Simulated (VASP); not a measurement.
Input of a VASP 6.6.1 run:

The input POSCAR:

```
IrS
1.0
    3.4896986500      0.0000000000      0.0000000000
   -1.7448493200      3.0221676800      0.0000000000
    0.0000000000      0.0000000000      4.3456873700
Ir S
1 1
Direct
    0.0000000000      0.0000000000      0.5000000000
    0.6666666700      0.3333333300      0.0000000000
```

INCAR.step1

```
ALGO     = Normal         # electronic algorithm
EDIFF    = 1E-5           # SCF threshold, eV
ENCUT    = 520            # plane-wave cutoff, eV
GGA      = PE             # functional
ISIF     = 2              # what is computed and relaxed
ISMEAR   = -1             # smearing method
LASPH    = True           # aspherical terms in the spheres
LCHARG   = False          # write CHGCAR
LREAL    = False          # projectors in reciprocal space
LWAVE    = True           # write WAVECAR
NELM     = 60             # most SCF steps
PREC     = Accurate       # precision mode
SIGMA    = 0.05           # smearing width, eV
```

The input INCAR.step2:

```
AEXX     = 0.25           # exact-exchange fraction
ALGO     = Normal         # electronic algorithm
EDIFF    = 1E-6           # SCF threshold, eV
ENCUT    = 520            # plane-wave cutoff, eV
GGA      = PE             # functional
HFRCUT   = -1           
ISIF     = 2              # what is computed and relaxed
ISMEAR   = -1             # smearing method
ISTART   = 1            
LASPH    = True           # aspherical terms in the spheres
LCHARG   = False          # write CHGCAR
LHFCALC  = True           # exact exchange
LREAL    = False          # projectors in reciprocal space
LWAVE    = False          # write WAVECAR
NELM     = 60             # most SCF steps
PREC     = Accurate       # precision mode
PRECFOCK = Fast         
SIGMA    = 0.05           # smearing width, eV
```

KPOINTS

```
k-points
0
Gamma
  5 5 3
```

Potentials or basis: VASP PAW PBE potentials, release 64 (Ir, S).

Command:

```bash
$ cat potpaw_PBE.64/Ir/POTCAR potpaw_PBE.64/S/POTCAR > POTCAR
$ cp INCAR.step1 INCAR
$ mpirun -np 1 vasp_std > vasp.out
$ cp INCAR.step2 INCAR
$ mpirun -np 1 vasp_std > vasp.out
```

Task: Estimate the band gap on the k mesh.

Result: None (metal or under the smearing width).

Task: What does it give for the pressure?

Result: -32.9 GPa.

Stress tensor (GPa, compression positive):
```
-27.12   0.00   0.00
  0.00 -27.12   0.00
  0.00   0.00 -44.32
```

Caveat: the k mesh is coarse (spacing up to 0.48 Å⁻¹), so the values aren't converged, least of all with exact exchange; the pressure on the cell as given is tens of GPa; the PAW data sets were made with another functional, which shifts forces and pressure a little. The run has no spin-orbit coupling, so splittings on Ir are missing.

Timing: the PBE0(alpha) single point behind this (2 atoms in its input) took 99 s on one MPI rank of Intel Xeon 6975P-C (Granite Rapids). The host was shared, so the time is rough.
